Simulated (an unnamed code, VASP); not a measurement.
## Ta27Cu52N27 (Cu(111) on TaN(111), film 6.3 A thick, Ta-terminated TaN) in two plane-wave programs

Wanted: the spread between two codes on one cell, functional and k mesh. The cell is taken from a series of runs on this material, whose earlier steps may have relaxed, scaled, displaced or heated it; both programs get it as it stands.

Program: the unnamed code. Level of theory: plane waves, with VASP 6.6.1 beside it; PBE. Results are calculated unless marked as measured.

### Step 1. The structure

The cell holds 106 atoms: 27 N, 27 Ta and 52 Cu. Cell: a = 9.376 Å, b = 9.376 Å, c = 28.876 Å, α = 90.0°, β = 90.0°, γ = 120.0°. It derives from TaN. As first built, before any earlier steps moved the atoms or strained the cell (in the runner's words): Cu(111) slab, 4 repeats (6.3 A between outer planes), strained in the plane by up to 1.2 % to a cell of 76 A^2 of TaN(111) (3 repeats), Ta-terminated TaN;, lowest layers held; starting gap 2.2 A. Of 4 lateral registries the lowest after a short relaxation was kept. Relaxed with the MACE-MP-0b2 potential. Lattice constants are starting values near those of PBE. Vacuum lies along c.

### Step 2. VASP: single point, PBE

With cell and atoms fixed, the geometry can't cause a difference; cores, projectors, grids and the points listed under the comparison can.

Lines of VASP's logs that name or quote its potential files are left out.

INCAR reads:

```
SYSTEM = Ta27Cu52N27
PREC = Accurate
ENCUT = 520
EDIFF = 1E-06
NELM = 120
ISMEAR = -1
SIGMA = 0.1
LREAL = Auto
ALGO = Normal
GGA = PE
NBANDS = 582
LASPH = .TRUE.
LORBIT = 11
LWAVE = .FALSE.
LCHARG = .FALSE.
ISIF = 2
GGA_COMPAT = .FALSE.
```

POSCAR reads:

```
Ta27Cu52N27
1.0
    9.3762400000      0.0000000000      0.0000000000
   -4.6881200000      8.1200600000      0.0000000000
    0.0000000000      0.0000000000     28.8757300000
N Ta Cu
27 27 52
Direct
    0.6673900000      0.0012300000      0.2417300000
    0.4438000000      0.2237000000      0.3310200000
    0.5634600000      0.1174600000      0.4182900000
    0.3349300000      0.0001100000      0.2417400000
    0.1064200000      0.2112700000      0.3317400000
    0.2260200000      0.1166300000      0.4184500000
    0.0055800000      0.0022500000      0.2422300000
    0.7748900000      0.2222000000      0.3307000000
    0.9015700000      0.1249000000      0.4222000000
    0.6652300000      0.3337800000      0.2414100000
    0.4501600000      0.5564200000      0.3308400000
    0.5486600000      0.4400700000      0.4184000000
    0.3362100000      0.3332000000      0.2429700000
    0.1126800000      0.5547000000      0.3300300000
    0.2136000000      0.4423000000      0.4256600000
    0.0003400000      0.3338000000      0.2425600000
    0.7765100000      0.5551300000      0.3301400000
    0.9017400000      0.4419600000      0.4253700000
    0.6665400000      0.6660700000      0.2438300000
    0.4445000000      0.8898500000      0.3340000000
    0.5457000000      0.7694600000      0.4205100000
    0.3360300000      0.6691900000      0.2419500000
    0.1172200000      0.8900900000      0.3340300000
    0.2138500000      0.7628600000      0.4220100000
    0.9994900000      0.6654800000      0.2423600000
    0.7782800000      0.8894100000      0.3304400000
    0.8944100000      0.7675700000      0.4223500000
    0.5565200000      0.1100800000      0.2855100000
    0.6742200000      0.9979900000      0.3774800000
    0.4464300000      0.2198400000      0.4611200000
[... 70 atom lines left out ...]
    0.8267000000      0.7515700000      0.7169700000
    0.8757900000      0.6234200000      0.7910900000
    0.9601800000      0.9567700000      0.5694500000
    0.7752900000      0.8798100000      0.6435100000
    0.9022300000      0.0589600000      0.7172200000
    0.9531000000      0.9299300000      0.7893200000
```

KPOINTS reads:

```
Automatic mesh
0
Gamma
2 2 1
0 0 0
```

Potentials, in the order of the species: N, Ta_pv and Cu (PBE family, release 64).

Command:

```
export OMP_NUM_THREADS=3
mpirun -np 1 vasp_std
```

Numbers of over 12 decimals in the logs are rounded to 6 here.

The log of the run:

```text
[banner, memory and clock lines left out]
running    1 mpi-ranks, on    1 nodes
[...]
Offloading initialized ...    1 GPUs detected
[...]
LDA part: xc-table for (Slater+PW92), standard interpolation
 POSCAR, INCAR and KPOINTS ok, starting setup
[...]
entering main loop
       N       E                     dE             d eps       ncg     rms          rms(c)
DAV:   1     0.135601763251E+05    0.13560E+05   -0.44315E+05  4720   0.217E+03
DAV:   2     0.230625219984E+04   -0.11254E+05   -0.10816E+05  4656   0.614E+02
DAV:   3    -0.263332945870E+03   -0.25696E+04   -0.23724E+04  5328   0.297E+02
DAV:   4    -0.829536319842E+03   -0.56620E+03   -0.51731E+03  7320   0.132E+02
[...]
DAV:  45    -0.753441058384E+03   -0.85217E-05   -0.31057E-06  4072   0.527E-03    0.202E-03
DAV:  46    -0.753441059941E+03   -0.15570E-05   -0.21706E-06  3144   0.647E-03    0.110E-03
DAV:  47    -0.753441060297E+03   -0.35588E-06   -0.97976E-08  2592   0.240E-03
   1 F= -.75344106E+03 E0= -.75287970E+03  d E =-.112272E+01
```

From OUTCAR (step 2):

```text
  FREE ENERGIE OF THE ION-ELECTRON SYSTEM (eV)
  ---------------------------------------------------
  free  energy   TOTEN  =      -753.4410602967 eV

  energy  without entropy=     -752.3183446247  energy(sigma->0) =     -752.87970246
```

### Step 3. The unnamed code: single point, PBE

The unnamed code runs on its default PAW (the set named soft_2) files.

The same cell, functional, mesh and smearing now go to the unnamed code, which takes its cutoff from its data sets.

input.yaml reads:

```yaml
crystal:
  lattice:
    - [9.37624, 0.0, 0.0]
    - [-4.68812, 8.12006, 0.0]
    - [0.0, 0.0, 28.87573]
  atoms:
    - { symbol: "N", position: [0.66739, 0.00123, 0.24173] }
    - { symbol: Ta, position: [0.55652, 0.11008, 0.28551] }
    - { symbol: "N", position: [0.4438, 0.2237, 0.33102] }
    - { symbol: Ta, position: [0.67422, 0.99799, 0.37748] }
    - { symbol: "N", position: [0.56346, 0.11746, 0.41829] }
    - { symbol: Ta, position: [0.44643, 0.21984, 0.46112] }
    - { symbol: "N", position: [0.33493, 0.00011, 0.24174] }
    - { symbol: Ta, position: [0.22254, 0.1115, 0.28577] }
    - { symbol: "N", position: [0.10642, 0.21127, 0.33174] }
    - { symbol: Ta, position: [0.33215, 0.99212, 0.38201] }
    - { symbol: "N", position: [0.22602, 0.11663, 0.41845] }
    - { symbol: Ta, position: [0.12014, 0.21803, 0.46402] }
    - { symbol: "N", position: [0.00558, 0.00225, 0.24223] }
    - { symbol: Ta, position: [0.88918, 0.10829, 0.28696] }
    - { symbol: "N", position: [0.77489, 0.2222, 0.3307] }
    - { symbol: Ta, position: [0.99475, 0.99386, 0.3778] }
    - { symbol: "N", position: [0.90157, 0.1249, 0.4222] }
    - { symbol: Ta, position: [0.77256, 0.21419, 0.46328] }
    - { symbol: "N", position: [0.66523, 0.33378, 0.24141] }
    - { symbol: Ta, position: [0.55737, 0.4457, 0.28681] }
    - { symbol: "N", position: [0.45016, 0.55642, 0.33084] }
    - { symbol: Ta, position: [0.67949, 0.34433, 0.37748] }
    - { symbol: "N", position: [0.54866, 0.44007, 0.4184] }
    - { symbol: Ta, position: [0.44723, 0.55054, 0.46312] }
    - { symbol: "N", position: [0.33621, 0.3332, 0.24297] }
    - { symbol: Ta, position: [0.22115, 0.44221, 0.2869] }
    - { symbol: "N", position: [0.11268, 0.5547, 0.33003] }
    - { symbol: Ta, position: [0.3256, 0.34149, 0.37526] }
    - { symbol: "N", position: [0.2136, 0.4423, 0.42566] }
    - { symbol: Ta, position: [0.11879, 0.56221, 0.46963] }
    - { symbol: "N", position: [0.00034, 0.3338, 0.24256] }
    - { symbol: Ta, position: [0.88927, 0.4468, 0.28697] }
    - { symbol: "N", position: [0.77651, 0.55513, 0.33014] }
    - { symbol: Ta, position: [0.00448, 0.33678, 0.37546] }
    - { symbol: "N", position: [0.90174, 0.44196, 0.42537] }
    - { symbol: Ta, position: [0.77081, 0.54503, 0.46136] }
    - { symbol: "N", position: [0.66654, 0.66607, 0.24383] }
    - { symbol: Ta, position: [0.55439, 0.77363, 0.28631] }
    - { symbol: "N", position: [0.4445, 0.88985, 0.334] }
    - { symbol: Ta, position: [0.67228, 0.66942, 0.37618] }
    - { symbol: "N", position: [0.5457, 0.76946, 0.42051] }
    - { symbol: Ta, position: [0.44546, 0.89248, 0.46092] }
    - { symbol: "N", position: [0.33603, 0.66919, 0.24195] }
    - { symbol: Ta, position: [0.21931, 0.78034, 0.28632] }
    - { symbol: "N", position: [0.11722, 0.89009, 0.33403] }
    - { symbol: Ta, position: [0.32588, 0.65256, 0.37657] }
    - { symbol: "N", position: [0.21385, 0.76286, 0.42201] }
    - { symbol: Ta, position: [0.11513, 0.89403, 0.4618] }
    - { symbol: "N", position: [0.99949, 0.66548, 0.24236] }
    - { symbol: Ta, position: [0.892, 0.78123, 0.28768] }
    - { symbol: "N", position: [0.77828, 0.88941, 0.33044] }
    - { symbol: Ta, position: [0.99429, 0.65209, 0.37587] }
    - { symbol: "N", position: [0.89441, 0.76757, 0.42235] }
    - { symbol: Ta, position: [0.7783, 0.88794, 0.45668] }
    - { symbol: Cu, position: [0.97937, 0.2416, 0.57291] }
    - { symbol: Cu, position: [0.83788, 0.18607, 0.64735] }
    - { symbol: Cu, position: [0.97617, 0.36398, 0.7221] }
    - { symbol: Cu, position: [0.03024, 0.23596, 0.79138] }
    - { symbol: Cu, position: [0.10699, 0.54273, 0.59022] }
    - { symbol: Cu, position: [0.92553, 0.49998, 0.6536] }
    - { symbol: Cu, position: [0.05825, 0.67816, 0.72174] }
    - { symbol: Cu, position: [0.10815, 0.54609, 0.79227] }
    - { symbol: Cu, position: [0.24077, 0.854, 0.57434] }
    - { symbol: Cu, position: [0.01734, 0.81543, 0.64645] }
    - { symbol: Cu, position: [0.13507, 0.98493, 0.71914] }
    - { symbol: Cu, position: [0.18517, 0.85496, 0.79194] }
    - { symbol: Cu, position: [0.26003, 0.13616, 0.5724] }
    - { symbol: Cu, position: [0.08107, 0.11508, 0.64456] }
    - { symbol: Cu, position: [0.212, 0.2866, 0.72159] }
    - { symbol: Cu, position: [0.26145, 0.15977, 0.7925] }
    - { symbol: Cu, position: [0.28636, 0.41651, 0.5758] }
    - { symbol: Cu, position: [0.15407, 0.40829, 0.65379] }
    - { symbol: Cu, position: [0.29032, 0.59623, 0.72164] }
    - { symbol: Cu, position: [0.33987, 0.46872, 0.79191] }
    - { symbol: Cu, position: [0.41395, 0.72491, 0.57169] }
    - { symbol: Cu, position: [0.24482, 0.72852, 0.65278] }
    - { symbol: Cu, position: [0.36677, 0.90776, 0.72119] }
    - { symbol: Cu, position: [0.41784, 0.778, 0.79118] }
    - { symbol: Cu, position: [0.52067, 0.10841, 0.57195] }
    - { symbol: Cu, position: [0.31938, 0.03471, 0.64776] }
    - { symbol: Cu, position: [0.44083, 0.21177, 0.72116] }
    - { symbol: Cu, position: [0.49338, 0.08487, 0.79237] }
    - { symbol: Cu, position: [0.54838, 0.40044, 0.57217] }
    - { symbol: Cu, position: [0.38691, 0.3341, 0.64792] }
    - { symbol: Cu, position: [0.5201, 0.5186, 0.71895] }
    - { symbol: Cu, position: [0.56806, 0.3919, 0.79227] }
    - { symbol: Cu, position: [0.67078, 0.69964, 0.56891] }
    - { symbol: Cu, position: [0.46889, 0.6365, 0.64625] }
    - { symbol: Cu, position: [0.59522, 0.82704, 0.71689] }
    - { symbol: Cu, position: [0.64686, 0.70046, 0.78913] }
    - { symbol: Cu, position: [0.69992, 0.98863, 0.56949] }
    - { symbol: Cu, position: [0.53894, 0.94913, 0.64425] }
    - { symbol: Cu, position: [0.66783, 0.13334, 0.71936] }
    - { symbol: Cu, position: [0.72372, 0.00658, 0.78934] }
    - { symbol: Cu, position: [0.79903, 0.37123, 0.57576] }
    - { symbol: Cu, position: [0.61739, 0.26725, 0.64789] }
    - { symbol: Cu, position: [0.74495, 0.442, 0.72132] }
    - { symbol: Cu, position: [0.79852, 0.31383, 0.79202] }
    - { symbol: Cu, position: [0.93578, 0.6756, 0.57133] }
    - { symbol: Cu, position: [0.706, 0.57427, 0.64405] }
    - { symbol: Cu, position: [0.8267, 0.75157, 0.71697] }
    - { symbol: Cu, position: [0.87579, 0.62342, 0.79109] }
    - { symbol: Cu, position: [0.96018, 0.95677, 0.56945] }
    - { symbol: Cu, position: [0.77529, 0.87981, 0.64351] }
    - { symbol: Cu, position: [0.90223, 0.05896, 0.71722] }
    - { symbol: Cu, position: [0.9531, 0.92993, 0.78932] }
kpoints:
  mp_grid: { grid: [2, 2, 1] }
hamiltonian:
  xc: pbe
scf:
  occupations: { method: fermi_dirac, width: 0.1 }
output:
  forces: true
  eigenvalues: true
```

Command:

```
dft run input.yaml --threads 6 --pin off --max-ram 102400MiB --backend cuda --events-out ev --progress --plain --runs-dir out
```

The log of the run:

```text
Engine: dft, x86_64-unknown-linux-gnu
Pseudopotentials: kind: paw
Pseudopotential: N, paw, valence charge 5, recommended cutoff 420 eV (normal), N.paw
Pseudopotential: Ta, paw, valence charge 13, recommended cutoff 420 eV (normal), Ta.paw
Pseudopotential: Cu, paw, valence charge 19, recommended cutoff 420 eV (normal), Cu.paw
Functional definition: PBE
  parameter kappa = 0.804
  parameter beta = 0.066725
  exchange = pbe_x(kappa = kappa, mu = beta*pi^2/3)
  correlation = pbe_c(beta = beta)
GPU FFT provider: cuFFT
GPU libraries: cuBLAS 13.8.2, cuFFT 12.4.0, cuSOLVER 12.3.4
Crystal: 106 atoms, lattice volume = 2198.472 Å³
Basis set: ecut = 420 eV, 43057 PW (Γ), exchange–correlation on 128×128×400 points (8 copies of the dense FFT grid, shifted against one another)
Bands: 885, of which v1, the nominal top of the filled ones, is band 737 counted from 1 (736 counted from 0)
Symmetry: 1 space group operations
Space group: P1 (ITA 1), of the structure as read, at distance tolerance 1.3e-4 Å
k-points: 4
Non-local potential: N, projectors of the file, l = 0: 2, l = 1: 2, l = 2: 1
Non-local potential: Ta, projectors of the file, l = 0: 3, l = 1: 2, l = 2: 2, l = 3: 1
Non-local potential: Cu, projectors of the file, l = 0: 3, l = 1: 2, l = 2: 3, l = 3: 1
PAW form: soft (Blöchl's): semilocal exchange-correlation on the pseudo side does not see the compensation charge
PAW one-centre angular grid: N, 110 points (default); XC on 64 Gauss nodes
PAW one-centre angular grid: Ta, 590 points (default); XC on 64 Gauss nodes
PAW one-centre angular grid: Cu, 590 points (default); XC on 64 Gauss nodes
Initial density: superposition of atomic densities (neutral atoms: chi_scale 0, normalization atom), corrected by the library's trained network
Initial wavefunctions: pseudopotential atomic-orbital guess
GPU buffer pool allocated for 819200 grid points (all kernels)
GPU transforms: local potential and band sums: pruned to the plane-wave sphere, on 64×64×200
Functional: x = pbe(κ = 0.804, μ = 0.219515), c = pbe(β = 0.066725)
SCF iter   1: F=—  HF=-623065.234722 eV  |F-HF|=—  |Δ(HF+E_count)|=         —  Δρ=1.53e-2  dr2=1.94e2  ethr=1.77e-3  ⟨swp⟩=7.0  Hψ=15073  notcnv=0  defer=178
preconditioner: auto → LDOS  [metal: Δε(μ)=0.024 eV  Ē_g=6.724 eV  σ=0.100 eV  W_gap=0.06  n_scr=622 (ndim 8)  ℏωp=23.0 eV  f_vac=0.366  D(μ)=40.53/eV (n_scr^D=226)  β→1.0]
SCF iter   2: F=—  HF=-623062.596689 eV  |F-HF|=—  |Δ(HF+E_count)|=    2.64e0  Δρ=7.98e-3  dr2=2.54e0  ethr=1.77e-3  ⟨swp⟩=2.0  Hψ=4310  notcnv=0  defer=236
SCF iter   3: F=—  HF=-623062.857791 eV  |F-HF|=—  |Δ(HF+E_count)|=   2.61e-1  Δρ=1.14e-2  dr2=1.61e0  ethr=1.73e-4  ⟨swp⟩=2.0  Hψ=6483  notcnv=0  defer=244
SCF iter   4: F=—  HF=-623062.523776 eV  |F-HF|=—  |Δ(HF+E_count)|=   3.34e-1  Δρ=3.85e-3  dr2=2.97e-1  ethr=1.09e-4  ⟨swp⟩=2.8  Hψ=7161  notcnv=0  defer=245
SCF iter   5: F=—  HF=-623062.501648 eV  |F-HF|=—  |Δ(HF+E_count)|=   2.21e-2  Δρ=7.30e-4  dr2=1.33e-2  ethr=2.02e-5  ⟨swp⟩=3.0  Hψ=5327  notcnv=0  defer=245
SCF iter   6: F=—  HF=-623062.517335 eV  |F-HF|=—  |Δ(HF+E_count)|=   1.57e-2  Δρ=3.85e-4  dr2=2.73e-3  ethr=9.02e-7  ⟨swp⟩=2.2  Hψ=6313  notcnv=0  defer=245
SCF iter   7: F=—  HF=-623062.494720 eV  |F-HF|=—  |Δ(HF+E_count)|=   2.26e-2  Δρ=1.18e-4  dr2=2.84e-4  ethr=1.85e-7  ⟨swp⟩=3.0  Hψ=5339  notcnv=0  defer=245
SCF iter   8: F=—  HF=-623062.495213 eV  |F-HF|=—  |Δ(HF+E_count)|=   4.93e-4  Δρ=6.35e-5  dr2=5.95e-5  ethr=1.93e-8  ⟨swp⟩=3.0  Hψ=6004  notcnv=0  defer=245
SCF iter   9: F=—  HF=-623062.511469 eV  |F-HF|=—  |Δ(HF+E_count)|=   1.63e-2  Δρ=2.14e-5  dr2=8.31e-6  ethr=4.03e-9  ⟨swp⟩=2.2  Hψ=4931  notcnv=0  defer=245
SCF iter  10: F=—  HF=-623062.511471 eV  |F-HF|=—  |Δ(HF+E_count)|=   2.19e-6  Δρ=8.89e-6  dr2=1.54e-6  ethr=5.64e-10  ⟨swp⟩=2.2  Hψ=5287  notcnv=0  defer=245
SCF iter  11: F=—  HF=-623062.511474 eV  |F-HF|=—  |Δ(HF+E_count)|=   3.07e-6  Δρ=6.56e-6  dr2=7.18e-7  ethr=1.04e-10  ⟨swp⟩=2.2  Hψ=6309  notcnv=0  defer=243
SCF iter  12: F=—  HF=-623062.511476 eV  |F-HF|=—  |Δ(HF+E_count)|=   1.22e-6  Δρ=2.12e-6  dr2=1.54e-7  ethr=4.87e-11  ⟨swp⟩=3.0  Hψ=6442  notcnv=0  defer=243
SCF iter  13: F=-623062.511476 eV  HF=-623062.511476 eV  |F-HF|=1.30e-7  |Δ(HF+E_count)|=   4.78e-7  Δρ=1.40e-6  dr2=4.17e-8  ethr=6.78e-12  ⟨swp⟩=17.2  Hψ=16922  notcnv=0
SCF 1 converged in 13 iterations: F = -623062.511476 eV  dr2 = 4.17e-8
  greatest PAW one-centre occupation: 1.000 electrons in one spin orbital (limit 2), on the Cu atom at site 74 (counted from 0), in its partial waves of l = 0
SCF converged after 13 iterations
Free energy (F): -623062.511476 eV
Harris-Foulkes:  -623062.511476 eV  (|F-HF|=1.30e-7)
Internal energy: -623061.388113 eV  (E = F + TS)
E sigma→0 (E₀):  -623061.949794 eV
Entropy (-TS):   -1.123364 eV (-10.598 meV/atom)
Fermi energy:    7.570027 eV
--- Per-component energies (eV) ---
  E_band       = -35150.826812
[...]
k-point 3: bands = [... 733 lower, 7.3416, 7.3669, 7.3906, 7.4783, 7.4933, 7.6041, 7.6463, 7.7078, ... 144 higher]
```

Elapsed: 11 s, on 1 × NVIDIA H100 80GB HBM3 with 6 threads of AMD EPYC 7R13 (Zen 3), shared host; peak memory 1.6 GiB.

The column dr2 measures how far the density is from self-consistency, as an energy; F and HF (Harris–Foulkes) agree once it is small.

### Step 4. Differences

Known differences besides the potentials themselves: the data sets hold 1474 valence electrons in the unnamed code (on its default PAW (the set named soft_2) files) and 1004 in VASP; the cutoff is 420 eV in the unnamed code and 520 eV in VASP (PREC = Accurate, projectors in real space). Total energies have different zeros and are not compared.

Forces on 10 of the 106 atoms, those with the largest forces and the largest differences (eV/Å; atoms numbered as in POSCAR):

| atom | unnamed code x, y, z | VASP x, y, z |
| --- | --- | --- |
| N4 | 0.023, -0.024, 5.206 | 0.024, -0.023, 5.159 |
| N7 | 0.051, -0.119, 4.780 | 0.051, -0.119, 4.730 |
| N10 | -0.054, -0.392, 5.160 | -0.055, -0.395, 5.113 |
| N19 | -0.131, 0.163, 4.375 | -0.131, 0.164, 4.323 |
| N25 | 0.279, 0.369, 4.744 | 0.281, 0.369, 4.695 |
| Ta28 | 0.458, 0.197, -5.860 | 0.458, 0.194, -5.859 |
| Ta31 | -0.482, 0.387, -5.501 | -0.481, 0.384, -5.499 |
| Ta37 | 0.171, 0.200, -5.585 | 0.174, 0.198, -5.585 |
| Ta46 | -0.189, -0.384, -5.333 | -0.193, -0.383, -5.330 |
| Ta49 | 0.370, -1.048, -5.200 | 0.369, -1.045, -5.201 |

The forces differ by 11 meV/Å r.m.s., which is 0.9 % of the r.m.s. force of 1.223 eV/Å (both taken over all components). Where the cell holds vacuum, a pressure given here is an average over it and none of the material.

### Step 5. Outcome

* r.m.s. force difference (single point, PBE): 0.88 % of the r.m.s. force

In words: The r.m.s. force difference is 0.88 % of the r.m.s. force (single point, PBE), within the 3 % picked in this series as the mark of a large difference. The data sets hold unlike numbers of valence electrons (1474 in the unnamed code and 1004 in VASP), so part of the differences may come from the potentials. Such differences can come from data sets, numerical settings and the points named under the comparisons, not from the functional's error against experiment.

[Lines on the potential files, build, host, timing and source positions are cut from VASP's logs without a mark.]

[Logs are printed without paths, hosts, clocks, repeated set-up lines and the standing remarks that a program may print on its own settings, such as how far it seeks lower states.]

[Hosts, paths, dates, database ids (printed as entryN), source tags and the programs' standing remarks are cut or masked in the printed files.]

[VASP runs that did not converge can be left out without a line of their own.]
